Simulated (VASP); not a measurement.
Calculation: modified Becke-Johnson potential (mBJ), VASP's LDA PAW potentials (set 64) (plane waves; VASP).

VASP ran on this input.

**KPOINTS_OPT**
```
k-points along high-symmetry lines
15
Line-mode
Reciprocal
  0.000000   0.000000   0.000000 ! GAMMA
  0.500000   0.500000   0.000000 ! S

  0.000000   0.000000   0.000000 ! GAMMA
  0.000000   0.000000   0.500000 ! Z

  0.000000   0.000000   0.000000 ! GAMMA
  0.500000   0.000000   0.000000 ! X

  0.000000   0.000000   0.000000 ! GAMMA
  0.000000   0.500000   0.000000 ! Y

  0.000000   0.000000   0.000000 ! GAMMA
  0.500000   0.000000   0.500000 ! U

  0.000000   0.000000   0.000000 ! GAMMA
  0.000000   0.500000   0.500000 ! T

  0.500000   0.500000   0.000000 ! S
  0.500000   0.500000   0.500000 ! R

  0.000000   0.000000   0.500000 ! Z
  0.500000   0.500000   0.500000 ! R
```

KPOINTS:
```
Automatic mesh
0
gamma
 6 8 8
0 0 0
```

POSCAR:
```
Ge
1
    5.7807232582     0.0000000000     0.0000000000
    0.0000000000     4.0960914318     0.0000000000
    0.0000000000     0.0000000000     3.9304374089
Ge
4
Direct
  0.9973470154   0.0000000000   0.0000000000
  0.2526529846   0.0000000000   0.5000000000
  0.4973470154   0.5000000000   0.5000000000
  0.7526529846   0.5000000000   0.0000000000
```

**INCAR**
```
# general
SYSTEM   =  Ge
PREC     =  Accurate
ENCUT    =  400
LREAL    =  .False.
LASPH    =  .True.

# electronic loop
EDIFF    =  1E-6
NELM     =  200
ALGO     =  Normal
LMAXMIX  =  4
LMIXTAU  =  .True.

# smearing
ISMEAR   =  0
SIGMA    =  0.05

# functional
METAGGA  =  MBJ

# ions
ISIF     =  0

# output
LWAVE    =  .False.
LCHARG   =  .False.
LORBIT   =  11
```

POTCAR, in this order: Ge_d (LDA.64 set). Program: vasp_std. Read from the step before: WAVECAR.

The run wrote:

### OUTCAR
```
 ion  position               nearest neighbor table
   1  0.997  0.000  0.000-   2 2.46   2 2.46   4 2.49   4 2.49
   2  0.253  0.000  0.500-   1 2.46   1 2.46   3 2.49   3 2.49
   3  0.497  0.500  0.500-   4 2.46   4 2.46   2 2.49   2 2.49
   4  0.753  0.500  0.000-   3 2.46   3 2.46   1 2.49   1 2.49
  LATTYP: Found a simple orthorhombic cell.
 ALAT       =     3.9304374089
 B/A-ratio  =     1.0421464600
 C/A-ratio  =     1.4707582533
 Subroutine PRICEL returns following result:
  LATTYP: Found a body centered orthorhombic cell.
 ALAT       =     3.9304374089
 B/A-ratio  =     1.0421464600
 C/A-ratio  =     1.4707582533
 Subroutine GETGRP returns: Found  8 space group operations
The static configuration has the point symmetry C_2v.
 The point group associated with its full space group is D_2h.
The dynamic configuration has the point symmetry C_2v.
 Subroutine INISYM returns: Found  8 space group operations
 Subroutine IBZKPT returns following result:
 Found    100 irreducible k-points:

 Following reciprocal coordinates:
            Coordinates               Weight
  0.000000  0.000000  0.000000      1.000000
...
```

OSZICAR:
```
       N       E                     dE             d eps       ncg     rms          rms(c)
DAV:   1    -0.960635665735E+02   -0.96064E+02   -0.66930E+00  8293   0.332E+01    0.248E+00
DAV:   2    -0.962027545300E+02   -0.13919E+00   -0.29474E+00  6630   0.108E+01    0.204E+00
DAV:   3    -0.953490425976E+02    0.85371E+00   -0.25335E-01  7574   0.404E+00    0.132E+00
DAV:   4    -0.941873703933E+02    0.11617E+01   -0.28486E-01  6725   0.298E+00    0.395E-01
DAV:   5    -0.939095141801E+02    0.27786E+00   -0.26244E-01  6701   0.315E+00    0.216E-01
DAV:   6    -0.937366501168E+02    0.17286E+00   -0.79284E-02  6619   0.121E+00    0.782E-02
DAV:   7    -0.936594320520E+02    0.77218E-01   -0.36822E-03  8948   0.316E-01    0.339E-02
DAV:   8    -0.936349282332E+02    0.24504E-01   -0.23107E-03  7750   0.160E-01    0.188E-02
DAV:   9    -0.936480815523E+02   -0.13153E-01   -0.28052E-04  8366   0.206E-01    0.109E-02
DAV:  10    -0.936381153730E+02    0.99662E-02   -0.12607E-04  6815   0.496E-02    0.474E-03
DAV:  11    -0.936439422471E+02   -0.58269E-02   -0.16002E-05  5205   0.195E-02    0.226E-03
DAV:  12    -0.936437464502E+02    0.19580E-03   -0.82632E-07  5039   0.104E-02    0.183E-03
DAV:  13    -0.936443291359E+02   -0.58269E-03   -0.18834E-06  4770   0.811E-03    0.115E-03
DAV:  14    -0.936458131143E+02   -0.14840E-02   -0.40430E-07  3914   0.417E-03    0.654E-04
DAV:  15    -0.936459605450E+02   -0.14743E-03   -0.16380E-07  3421   0.256E-03    0.626E-04
DAV:  16    -0.936462316206E+02   -0.27108E-03   -0.28344E-08  3378   0.115E-03    0.428E-04
DAV:  17    -0.936465189536E+02   -0.28733E-03   -0.13664E-08  3372   0.103E-03    0.255E-04
DAV:  18    -0.936468778686E+02   -0.35891E-03   -0.99506E-09  3360   0.899E-04    0.583E-05
DAV:  19    -0.936469450714E+02   -0.67203E-04   -0.70717E-09  3360   0.771E-04    0.461E-05
DAV:  20    -0.936469390508E+02    0.60206E-05   -0.33533E-09  3350   0.459E-04    0.241E-05
DAV:  21    -0.936469417332E+02   -0.26824E-05   -0.12347E-09  3353   0.313E-04    0.173E-05
DAV:  22    -0.936469425763E+02   -0.84312E-06   -0.45005E-10  3334   0.166E-04
   1 F= -.93646943E+02 E0= -.93646940E+02  d E =-.512788E-05
       N       E                     dE             ncg
       N       E                     dE             ncg
```

OUTCAR:
```
------------------------ aborting loop because EDIFF is reached ----------------------------------------
  volume of cell :       93.07
      direct lattice vectors                 reciprocal lattice vectors
     5.780723258  0.000000000  0.000000000     0.172988734  0.000000000  0.000000000
     0.000000000  4.096091432  0.000000000     0.000000000  0.244135175  0.000000000
     0.000000000  0.000000000  3.930437409     0.000000000  0.000000000  0.254424609
 POSITION                                       TOTAL-FORCE (eV/Angst)
 -----------------------------------------------------------------------------------
      5.76539      0.00000      0.00000         0.495420     -0.000000      0.000000
      1.46052      0.00000      1.96522        -0.495420      0.000000      0.000000
      2.87503      2.04805      1.96522         0.495420     -0.000000      0.000000
      4.35088      2.04805      0.00000        -0.495420     -0.000000      0.000000
 -----------------------------------------------------------------------------------
    total drift:                               -0.000000      0.000000     -0.000000
  FREE ENERGIE OF THE ION-ELECTRON SYSTEM (eV)
  ---------------------------------------------------
  free  energy   TOTEN  =       -93.6469425763 eV

  energy  without entropy=      -93.6469374484  energy(sigma->0) =      -93.64694001

     CMBJ =    1.0000

     CMBJA=   -0.0120

     CMBJB=    1.0230

     CMBJE=    0.5000

    CMBJ =    1.2131

 total charge

# of ion       s       p       d       tot
------------------------------------------
    1        1.007   1.230  10.016  12.253
    2        1.007   1.230  10.016  12.253
    3        1.007   1.230  10.016  12.253
    4        1.007   1.230  10.016  12.253
--------------------------------------------------
tot          4.030   4.919  40.063  49.012
```
(Selected blocks of OUTCAR.)

File OUTCAR:
```
 val. band max:        5.0333382482   @ k =   0.0000   0.0000   0.0000

 cond. band min:       5.2260911538   @ k =   0.5000   0.0000   0.5000


 Fermi energy:         5.1254819448

 k-point     1 :       0.0000    0.0000    0.0000
  band No.  band energies     occupation
      1     -20.5233      2.00000
      2     -20.5027      2.00000
      3     -20.4961      2.00000
      4     -20.4759      2.00000
      5     -20.4657      2.00000
      6     -20.4218      2.00000
      7     -20.4204      2.00000
      8     -20.4173      2.00000
      9     -20.4149      2.00000
     10     -20.3190      2.00000
     11     -20.3153      2.00000
     12     -20.2824      2.00000
     13     -20.2647      2.00000
     14     -20.2612      2.00000
     15     -20.2558      2.00000
     16     -20.2367      2.00000
     17     -20.2233      2.00000
     18     -20.2188      2.00000
     19     -20.2106      2.00000
     20     -20.1941      2.00000
     21      -7.5950      2.00000
     22      -3.9468      2.00000
     23      -3.7649      2.00000
     24       1.7415      2.00000
     25       2.2387      2.00000
     26       4.6453      2.00000
     27       4.6681      2.00000
     28       5.0333      1.99085
     29       5.2536      0.00029
     30       5.8371      0.00000
     31       6.4702      0.00000
     32       7.3823      0.00000
     33       7.7337      0.00000

 k-point     2 :       0.1667    0.0000    0.0000
  band No.  band energies     occupation
      1     -20.5217      2.00000
      2     -20.5006      2.00000
      3     -20.4981      2.00000
      4     -20.4774      2.00000
      5     -20.4687      2.00000
      6     -20.4455      2.00000
      7     -20.4115      2.00000
      8     -20.4095      2.00000
      9     -20.3918      2.00000
     10     -20.3421      2.00000
     11     -20.3026      2.00000
     12     -20.2924      2.00000
     13     -20.2676      2.00000
     14     -20.2605      2.00000
     15     -20.2448      2.00000
...
```

mBJ is a potential without an energy functional, so only the levels count.

The compound is Ge in the diamond structure. This cell is a film held at an in-plane strain of +3 % and +3 %.
